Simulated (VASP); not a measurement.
Here is the system:

```yaml
crystal:
  lattice:
    - [4.13380, 0.00000, 0.00000]
    - [0.00000, 4.13380, 0.00000]
    - [0.00000, 0.00000, 4.13380]
  atoms:
    - { symbol: Tl, position: [0.00000, 0.00000, 0.00000] }
    - { symbol: I, position: [0.50000, 0.50000, 0.50000] }
```

The numbers are results of PBEsol GGA, VASP's PBE PAW potentials (set 64) (plane waves; VASP 6.6.1), not measurements. Run with 400 eV cut-off, 12×12×12 Γ-centred mesh, Gaussian smearing of 0.010 eV, potentials Tl_d I.

Problem. Estimate the energy per atom (σ→0).

Solution. 
The energy per atom (σ→0) comes out as -2.761 eV/atom.

The absolute energy has meaning only against runs of the same code, potentials and settings.

The structure comes from a computed database's TlI entry (Pm-3m); how it stands against other phases isn't given here. It was relaxed first, which changed the volume by -7 %.
